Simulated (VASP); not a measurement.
Input:

```
Mg2Sn
1.0
    0.00000     3.40386     3.40386
    3.40386     0.00000     3.40386
    3.40386     3.40386     0.00000
Mg Sn
2 1
Direct
  0.25000   0.25000   0.25000
  0.75000   0.75000   0.75000
  0.00000   0.00000   0.00000
```

All values below come from PBE GGA, VASP's PBE PAW potentials (set 64) (plane waves; VASP 6.6.1). Numerical set-up: 480 eV cut-off, 8×8×8 Γ-centred mesh, first-order Methfessel-Paxton smearing of 0.10 eV, potentials Mg Sn_d.

Unless said otherwise, spin-orbit coupling is left out, though it shifts the bands of the heavy elements here.

Each row applies one change to this cell, which was relaxed at other settings and keeps the small stress of the first row; at a fixed cut-off the stress holds a Pulay part, so it need not integrate to ΔE exactly. Stress is in GPa, positive when the cell is compressed.

| change | ΔE (meV/atom) | σxx | σyy | σzz | largest shear component, with its sign (GPa) |
|---|---|---|---|---|---|
| none | 0.0 | 0.05 | 0.05 | 0.05 | 0.00 |
| isotropic strain of +1.0 % | 2.9 | -1.15 | -1.15 | -1.15 | 0.00 |
| biaxial strain of -1.0 % in the yz plane | 1.7 | 0.59 | 1.08 | 1.08 | 0.00 |
| biaxial strain of +4.0 % in the yz plane | ___ | ___ | ___ | ___ | ___ |
| uniaxial strain of -4.0 % along y | ___ | ___ | ___ | ___ | ___ |

Question: What belongs in the gaps?

Answer: 
- biaxial strain of +4.0 % in the yz plane, ΔE (meV/atom): 22.7
- biaxial strain of +4.0 % in the yz plane, σxx: -1.79
- biaxial strain of +4.0 % in the yz plane, σyy: -3.12
- biaxial strain of +4.0 % in the yz plane, σzz: -3.12
- biaxial strain of +4.0 % in the yz plane, largest shear component, with its sign (GPa): 0.00
- uniaxial strain of -4.0 % along y, ΔE (meV/atom): 10.2
- uniaxial strain of -4.0 % along y, σxx: 1.26
- uniaxial strain of -4.0 % along y, σyy: 3.07
- uniaxial strain of -4.0 % along y, σzz: 1.26
- uniaxial strain of -4.0 % along y, largest shear component, with its sign (GPa): 0.00

Failed runs are left out, and for metals the shear rows, which the mesh's noise covers.

The compound is Mg2Sn in the antifluorite structure.
